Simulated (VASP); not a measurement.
A 71-atom supercell of ZnO (wurtzite) holds Zn vacancy in charge state +0. It is relaxed twice at fixed cell: once without spin polarisation (0 μB, so an open-shell singlet is not tried) and once spin-polarised with the total moment held at 2 μB. Energies are extrapolated to zero smearing. Level of theory: PBE GGA, VASP's PBE PAW potentials (set 64) (plane waves; VASP). Numerical set-up: PREC = Normal, LREAL = Auto, ISYM = 0, EDIFF = 1E-5, 400 eV cut-off, 1×1×1 Γ-centred mesh, Gaussian smearing of 0.050 eV, potentials Zn O.

The supercell is sampled at Γ alone, which is coarse: total energies, pressure and levels can be off, energies of defects by several tenths of an eV.

Which of these two states lies lower, and by how much?

The state with 2 μB lies lower, by 0.07 eV.

The cell is a supercell with a defect, built from ZnO (wurtzite).
